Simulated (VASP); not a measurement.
Input:

```
CELL_PARAMETERS angstrom
      0.00000     2.98214     2.98214
      2.98214     0.00000     2.98214
      2.98214     2.98214     0.00000
ATOMIC_POSITIONS crystal
  Ba 0.00000 0.00000 0.00000
  F  0.25000 0.25000 0.25000
  F  0.75000 0.75000 0.75000
```

All values below come from LDA (Ceperley-Alder, Perdew-Zunger), VASP's LDA PAW potentials (set 64) (plane waves; VASP). Numerical set-up: 620 eV cut-off, 7×7×7 Γ-centred mesh, Gaussian smearing of 0.050 eV, potentials Ba_sv F.

Energy and stress use the plane-wave basis of the starting cell.

The ions, cell shape and volume at an external pressure of 10.0 GPa are relaxed. Give the cell that the relaxation ends in.

```
CELL_PARAMETERS angstrom
      0.00000     2.93590     2.93590
      2.93590     0.00000     2.93590
      2.93590     2.93590     0.00000
ATOMIC_POSITIONS crystal
  Ba 0.00000 0.00000 0.00000
  F  0.25000 0.25000 0.25000
  F  0.75000 0.75000 0.75000
```
Space group Fm-3m (225), at a tolerance of 0.03 Å.

How do energy and volume change from the first to the last step?

The energy (σ→0) changes by +37.4 meV/atom and the volume by -4.6 %, in 3 ionic steps.

```
step  E(σ→0) (eV)  max force (eV/Å)  pressure (GPa)  volume (Å³)
----  -----------  ----------------  --------------  -----------
1        -18.5744             0.000            5.05        53.04
2        -18.3379             0.000           14.15        48.96
3        -18.4622             0.000            9.98        50.61
```

The compound is BaF2 in the fluorite structure. This run relaxes it under an external pressure of 10 GPa, where fluorite is no longer the stable phase: BaF2 turns to the denser cotunnite structure at a lower pressure. Symmetry was kept, so distortions that lower it aren't found.
